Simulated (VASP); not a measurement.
Level of theory: PBE0 hybrid, VASP's PBE PAW potentials (set 64) (plane waves; VASP).

VASP ran on this input.

File KPOINTS:
```
Automatic mesh
0
Gamma
6 6 6
0 0 0
```

File POSCAR:
```
HgTe
1
    0.0000000000     3.3602728693     3.3602728693
    3.3602728693     0.0000000000     3.3602728693
    3.3602728693     3.3602728693     0.0000000000
Hg Te
1 1
Direct
  0.0000000000   0.0000000000   0.0000000000
  0.2500000000   0.2500000000   0.2500000000
```

### INCAR
```
! general
SYSTEM   = HgTe
PREC     = Accurate
ENCUT    = 520   ! plane-wave cut-off (eV)
LREAL    = .FALSE.   ! projection in real space or not
LASPH    = .TRUE.
ISYM     = 3

! electronic loop
EDIFF    = 1E-6   ! SCF stop (eV)
NELM     = 60   ! most electronic steps
ALGO     = Normal   ! blocked Davidson
LMAXMIX  = 6   ! l cut-off of mixed one-centre charges

! smearing
ISMEAR   = 0
SIGMA    = 0.05   ! width (eV)

! functional
GGA      = PE   ! PBE
LHFCALC  = .TRUE.
AEXX     = 0.25
HFRCUT   = -1
PRECFOCK = Fast

! ions
ISIF     = 2

! output
LWAVE    = .FALSE.
LCHARG   = .FALSE.
```

POTCAR, in this order: Hg Te (PBE.64 set). Program: vasp_std. Read from the step before: WAVECAR.

What VASP printed:

OSZICAR:
```
       N       E                     dE             d eps       ncg     rms          rms(c)
DAV:   1    -0.518772462139E+01   -0.51877E+01   -0.11954E+00   416   0.999E+00    0.921E+00
DAV:   2    -0.520244650575E+01   -0.14722E-01   -0.58871E-02   481   0.255E+00    0.609E+00
DAV:   3    -0.520190515185E+01    0.54135E-03   -0.50894E-03   484   0.805E-01    0.379E+00
DAV:   4    -0.520150487661E+01    0.40028E-03   -0.51142E-04   474   0.233E-01    0.227E+00
DAV:   5    -0.520138058359E+01    0.12429E-03   -0.15228E-04   461   0.101E-01    0.136E+00
DAV:   6    -0.520135671260E+01    0.23871E-04   -0.50665E-05   471   0.562E-02    0.822E-01
DAV:   7    -0.520135049640E+01    0.62162E-05   -0.79404E-06   471   0.264E-02    0.496E-01
DAV:   8    -0.520138050852E+01   -0.30012E-04   -0.29637E-06   432   0.164E-02    0.298E-01
DAV:   9    -0.520153779090E+01   -0.15728E-03   -0.38891E-06   393   0.119E-02    0.180E-01
DAV:  10    -0.520213279009E+01   -0.59500E-03   -0.12382E-05   394   0.136E-02    0.109E-01
DAV:  11    -0.520212051887E+01    0.12271E-04   -0.45558E-06   428   0.101E-02    0.672E-02
DAV:  12    -0.520196767279E+01    0.15285E-03   -0.11623E-06   251   0.714E-03    0.408E-02
DAV:  13    -0.520187012444E+01    0.97548E-04   -0.76793E-07   243   0.561E-03    0.249E-02
DAV:  14    -0.520180646490E+01    0.63660E-04   -0.30888E-07   218   0.374E-03    0.152E-02
DAV:  15    -0.520176477951E+01    0.41685E-04   -0.12538E-07   208   0.241E-03    0.936E-03
DAV:  16    -0.520173766019E+01    0.27119E-04   -0.62215E-08   208   0.167E-03    0.576E-03
DAV:  17    -0.520172022245E+01    0.17438E-04   -0.34113E-08   208   0.120E-03    0.354E-03
DAV:  18    -0.520170926460E+01    0.10958E-04   -0.18052E-08   208   0.848E-04    0.218E-03
DAV:  19    -0.520170263589E+01    0.66287E-05   -0.11248E-08   208   0.620E-04    0.134E-03
DAV:  20    -0.520169892528E+01    0.37106E-05   -0.74139E-09   208   0.453E-04    0.819E-04
DAV:  21    -0.520169717646E+01    0.17488E-05   -0.57803E-09   208   0.347E-04    0.498E-04
DAV:  22    -0.520169676111E+01    0.41535E-06   -0.49413E-09   208   0.276E-04
   1 F= -.52016968E+01 E0= -.52016968E+01  d E =-.423565E-08
```

OUTCAR:
```
------------------------ aborting loop because EDIFF is reached ----------------------------------------
  FORCE on cell =-STRESS in cart. coord.  units (eV):
  Direction    XX          YY          ZZ          XY          YZ          ZX
  --------------------------------------------------------------------------------------
  Total       -1.2104557     -1.2104557     -1.2104557      0.0000000      0.0000000      0.0000000
  in kB      -25.5567626    -25.5567626    -25.5567626      0.0000000      0.0000000      0.0000000
  external PRESSURE =     -25.5567626 kB  Pullay stress =       0.0000000 kB
  volume of cell :       75.88
      direct lattice vectors                 reciprocal lattice vectors
     0.000000000  3.360272869  3.360272869    -0.148797440  0.148797440  0.148797440
     3.360272869  0.000000000  3.360272869     0.148797440 -0.148797440  0.148797440
     3.360272869  3.360272869  0.000000000     0.148797440  0.148797440 -0.148797440
 POSITION                                       TOTAL-FORCE (eV/Angst)
 -----------------------------------------------------------------------------------
      0.00000      0.00000      0.00000        -0.000000     -0.000000     -0.000000
      1.68014      1.68014      1.68014         0.000000      0.000000      0.000000
 -----------------------------------------------------------------------------------
    total drift:                                0.012461      0.008512     -0.003544
  FREE ENERGIE OF THE ION-ELECTRON SYSTEM (eV)
  ---------------------------------------------------
  free  energy   TOTEN  =        -5.2016967611 eV

  energy  without entropy=       -5.2016967569  energy(sigma->0) =       -5.20169676

  exchange ACFDT corr.  =         0.00000000  see jH, gK, PRB 81, 115126
```
(Selected blocks of OUTCAR.)

OUTCAR:
```
 val. band max:        1.1886114108   @ k =   0.0000   0.0000   0.0000

 cond. band min:       1.5254935410   @ k =   0.0000   0.0000   0.0000


 Fermi energy:         1.3593483397

 k-point     1 :       0.0000    0.0000    0.0000
  band No.  band energies     occupation
      1     -11.1487      2.00000
      2      -6.7824      2.00000
      3      -6.7808      2.00000
      4      -6.7808      2.00000
      5      -6.3792      2.00000
      6      -6.3777      2.00000
      7       0.9531      2.00000
      8       1.1879      2.00000
      9       1.1886      2.00000
     10       1.5255      0.00000
     11       7.0104      0.00000
     12       7.0105      0.00000
     13       7.0138      0.00000

 k-point     2 :       0.1667    0.0000    0.0000
  band No.  band energies     occupation
      1     -11.0356      2.00000
      2      -6.7545      2.00000
      3      -6.7535      2.00000
      4      -6.7086      2.00000
      5      -6.3809      2.00000
      6      -6.3794      2.00000
      7      -1.1105      2.00000
      8       0.9323      2.00000
      9       0.9686      2.00000
     10       2.9221      0.00000
     11       6.9189      0.00000
     12       7.3532      0.00000
     13       7.3562      0.00000

 k-point     3 :       0.3333    0.0000    0.0000
  band No.  band energies     occupation
      1     -10.7967      2.00000
      2      -6.7056      2.00000
      3      -6.7049      2.00000
      4      -6.4233      2.00000
      5      -6.3750      2.00000
      6      -6.3736      2.00000
      7      -3.0734      2.00000
      8       0.5006      2.00000
      9       0.5077      2.00000
     10       3.1759      0.00000
     11       7.7322      0.00000
     12       7.7336      0.00000
     13       8.3005      0.00000

 k-point     4 :       0.5000    0.0000    0.0000
  band No.  band energies     occupation
      1     -10.6676      2.00000
      2      -6.6864      2.00000
      3      -6.6853      2.00000
...
```

Unless said otherwise, spin-orbit coupling is left out, though it shifts the bands of the heavy elements here.

The compound is HgTe in the zinc blende structure. This cell is one point of a volume scan, at 1.03 of the reference volume. The cell's shape comes from a PBE relaxation.

The gap at Γ in this log is an artefact, not a property of HgTe. The cubic symmetry asks for a threefold p level at Γ, yet no three of the levels next to the Fermi energy (0.9531, 1.1879, 1.1886 and 1.5255 eV) coincide. The run ended in an electronic state that breaks the crystal's symmetry, and the printed energy and pressure belong to that state too.
